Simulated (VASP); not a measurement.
A convergence study with VASP on Re (hcp): one setting is varied, all else stays as given below, so the limit is that of these other settings. The cell's lengths are 1 % over those of the tabulated start and one atom is moved, so it is off equilibrium.

```yaml
crystal:
  lattice:
    - [1.39380, -2.41413, 0.00000]
    - [1.39380, 2.41413, 0.00000]
    - [0.00000, 0.00000, 4.50460]
  atoms:
    - { symbol: Re, position: [0.33333, 0.66667, 0.25000] }
    - { symbol: Re, position: [0.68841, 0.35507, 0.75000] }
```

The numbers are results of LDA (Ceperley-Alder, Perdew-Zunger), VASP's LDA PAW potentials (set 64) (plane waves; VASP 6.6.1), not measurements. The tightest run used: 1000 eV cut-off, 17×17×9 Γ-centred mesh, first-order Methfessel-Paxton smearing of 0.10 eV, potentials Re.

Question: The settings run are ENCUT = 150; ENCUT = 250; ENCUT = 350; ENCUT = 450; ENCUT = 550; ENCUT = 600; ENCUT = 650; ENCUT = 700; ENCUT = 750; ENCUT = 800; ENCUT = 850; ENCUT = 1000. From which on does the energy per atom stay within 0.01 eV/atom of the tightest run?

Answer: From ENCUT = 350 on: it is off by 0.0036 there and by no more than 0.01 in any finer run, while ENCUT = 250 is off by 0.0322.
```
setting       E (eV/atom)  pressure (GPa)  largest force (eV/Å)  plane waves  difference judged (eV/atom)
------------  -----------  --------------  --------------------  -----------  ---------------------------
ENCUT = 150      -13.0249         -135.83                 0.256          135                       0.6892
ENCUT = 250      -13.6819          -20.40                 0.259          287                       0.0322
ENCUT = 350      -13.7105          -19.73                 0.264          472                       0.0036
ENCUT = 450      -13.7128          -19.00                 0.264          673                       0.0013
ENCUT = 550      -13.7140          -19.05                 0.265          905                       0.0001
ENCUT = 600      -13.7144          -18.98                 0.265         1038                       0.0003
ENCUT = 650      -13.7144          -18.94                 0.265         1164                       0.0004
ENCUT = 700      -13.7145          -18.95                 0.265         1299                       0.0004
ENCUT = 750      -13.7144          -18.92                 0.265         1442                       0.0003
ENCUT = 800      -13.7142          -18.92                 0.265         1575                       0.0001
ENCUT = 850      -13.7141          -18.92                 0.265         1743                       0.0000
ENCUT = 1000     -13.7141          -18.92                 0.265         2200                       0.0000
```

Left out are rungs that failed or repeat a setting and relaxations that didn't move; long series are thinned to 24 rows.

The compound is Re in the hcp structure. The cell was not relaxed at this level, it is distorted from the ideal structure.
